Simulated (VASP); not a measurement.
Mg$_{2}$Sn (antifluorite) relaxed at rising pressure, in one space group throughout; other phases were not tried. The pressures are those reached. Method: LDA (Ceperley-Alder, Perdew-Zunger), VASP's LDA PAW potentials (set 64) (plane waves; VASP).

```json
[
 {"P (GPa)": "0.01", "V (Å³/atom)": "24.513", "k-mesh": "8×8×8"},
 {"P (GPa)": "5.10", "V (Å³/atom)": "22.444", "k-mesh": "8×8×8"},
 {"P (GPa)": "10.10", "V (Å³/atom)": "21.039", "k-mesh": "8×8×8"},
 {"P (GPa)": "20.16", "V (Å³/atom)": "19.083", "k-mesh": "9×9×9"},
 {"P (GPa)": "29.97", "V (Å³/atom)": "17.779", "k-mesh": "9×9×9"}
]
```

A change of mesh leaves a small step in the series.

Task: Fit an equation of state and predict the volume at 44.86 GPa.

Result: Least squares on the third-order Birch-Murnaghan form, P = (3B0/2)(y⁷ − y⁵)[1 + (3/4)(B′ − 4)(y² − 1)] with y = (V0/V)^(1/3), gives V0 = 24.521 Å³/atom, B0 = 48 GPa and B′ = 4.1, and so 16.356 Å³/atom. The run gave 16.349 Å³/atom, -0.0 % from the fit.

Pressures at which the relaxation failed are left out.

The compound is Mg2Sn in the antifluorite structure.
